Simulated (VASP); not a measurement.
These are PBEsol GGA, VASP's PBE PAW potentials (set 64) (plane waves; VASP 6.6.1) values and carry that method's errors.

VASP input:

**POSCAR**
```
PtS
6.0660970
  0.5728864748   0.0000000000   0.0000000000
  0.0000000000   0.5728864748   0.0000000000
  0.0000000000   0.0000000000   1.0000000388
Pt S
2 2
direct
  0.5000000000   0.0000000000   0.5000000000
  0.0000000000   0.5000000000   0.0000000000
  0.0000000000   0.0000000000   0.7500000000
  0.0000000000   0.0000000000   0.2500000000
```

### INCAR
```
ALGO  =  Normal
EDIFF  =  1E-7
ENCUT  =  530
GGA  =  PS
IBRION  =  6
ISIF  =  3
ISMEAR  =  0
LASPH  =  T
LCHARG  =  F
LMAXMIX  =  6
LREAL  =  F
LWAVE  =  F
NELM  =  100
NFREE  =  2
NSW  =  1
POTIM  =  0.015
PREC  =  Accurate
SIGMA  =  0.05
SYSTEM  =  PtS
```

File KPOINTS:
```
Automatic mesh
0
Gamma
6 6 4
0 0 0
```

POTCAR, in this order: Pt S (PBE.64 set). Program: vasp_std.

What VASP printed:

File OUTCAR:
```
 ion  position               nearest neighbor table
   1  0.500  0.000  0.500-   3 2.31   4 2.31   3 2.31   4 2.31
   2  0.000  0.500  0.000-   3 2.31   4 2.31   3 2.31   4 2.31
   3  0.000  0.000  0.750-   1 2.31   2 2.31   2 2.31   1 2.31
   4  0.000  0.000  0.250-   1 2.31   2 2.31   2 2.31   1 2.31
  LATTYP: Found a simple tetragonal cell.
 ALAT       =     3.4751849262
 C/A-ratio  =     1.7455466008
 Subroutine PRICEL returns:
 Original cell was already a primitive cell.
 Subroutine GETGRP returns: Found 16 space group operations
The static configuration has the point symmetry D_2h.
 The point group associated with its full space group is D_4h.
The dynamic configuration has the point symmetry D_2h.
 Subroutine INISYM returns: Found 16 space group operations
 Subroutine IBZKPT returns following result:
 Found     30 irreducible k-points:

 Following reciprocal coordinates:
            Coordinates               Weight
  0.000000  0.000000  0.000000      1.000000
  0.166667  0.000000  0.000000      4.000000
  0.333333  0.000000  0.000000      4.000000
  0.500000  0.000000  0.000000      2.000000
  0.166667  0.166667  0.000000      4.000000
  0.333333  0.166667  0.000000      8.000000
  0.500000  0.166667  0.000000      4.000000
  0.333333  0.333333  0.000000      4.000000
  0.500000  0.333333  0.000000      4.000000
  0.500000  0.500000  0.000000      1.000000
  0.000000  0.000000  0.250000      2.000000
  0.166667  0.000000  0.250000      8.000000
  0.333333  0.000000  0.250000      8.000000
  0.500000  0.000000  0.250000      4.000000
  0.166667  0.166667  0.250000      8.000000
  0.333333  0.166667  0.250000     16.000000
  0.500000  0.166667  0.250000      8.000000
  0.333333  0.333333  0.250000      8.000000
  0.500000  0.333333  0.250000      8.000000
  0.500000  0.500000  0.250000      2.000000
...
```

File OUTCAR:
```


 TOTAL ELASTIC MODULI (kBar)
 Direction    XX          YY          ZZ          XY          YZ          ZX
 --------------------------------------------------------------------------------
 XX        2141.3738    660.4577   1397.9036      0.0000     -0.0000     -0.0000
 YY         660.4577   2141.3738   1397.9036      0.0000      0.0000      0.0000
 ZZ        1397.9036   1397.9036   3270.3746      0.0000      0.0000      0.0000
 XY           0.0000      0.0000      0.0000    119.0012      0.0000      0.0000
 YZ          -0.0000      0.0000      0.0000      0.0000    284.8374     -0.0000
 ZX          -0.0000      0.0000      0.0000      0.0000     -0.0000    284.8699
 --------------------------------------------------------------------------------
```
(Selected blocks of OUTCAR.)

The structure comes from a computed database's PtS entry (P4_2/mmc). It was relaxed first.
